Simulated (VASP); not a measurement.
Here is the system:

```yaml
crystal:
  lattice:
    - [0.00000, 2.69228, 2.69228]
    - [2.69228, 0.00000, 2.69228]
    - [2.69228, 2.69228, 0.00000]
  atoms:
    - { symbol: Si, position: [0.25000, 0.25000, 0.25000] }
    - { symbol: Si, position: [0.75000, 0.75000, 0.75000] }
    - { symbol: Ni, position: [0.00000, 0.00000, 0.00000] }
```

Level of theory: r2SCAN meta-GGA, VASP's PBE PAW potentials (set 64) (plane waves; VASP). Settings: 480 eV cut-off, 14×14×14 Γ-centred mesh, first-order Methfessel-Paxton smearing of 0.10 eV, potentials Si Ni.

Each row applies one change to this cell, which was relaxed at other settings and keeps the small stress of the first row; at a fixed cut-off the stress holds a Pulay part, so it need not integrate to ΔE exactly. Stress is in GPa, positive when the cell is compressed.

```csv
change,ΔE (meV/atom),σxx,σyy,σzz,"largest shear component, with its sign (GPa)",largest force (eV/Å)
none,0.0,0.03,0.03,0.03,0.00,0.000
uniaxial strain of +0.5 % along z,0.2,-0.65,-0.65,-0.92,0.00,0.000
uniaxial strain of -0.5 % along z,0.2,0.68,0.68,0.96,0.00,0.000
uniaxial strain of +1.0 % along z,0.7,-1.33,-1.33,-1.84,0.00,0.000
uniaxial strain of -1.0 % along z,0.9,1.43,1.43,2.01,0.00,0.000
uniaxial strain of +1.5 % along z,1.7,-2.01,-2.01,-2.71,0.00,0.000
uniaxial strain of +2.0 % along z,2.9,-2.65,-2.65,-3.56,0.00,0.000
uniaxial strain of +2.5 % along z,4.5,-3.30,-3.30,-4.45,0.00,0.000
```

Failed runs are left out, and for metals the shear rows, which the mesh's noise covers.

The compound is NiSi2 in the fluorite structure. The run is not spin-polarised, so no magnetic state was tried.
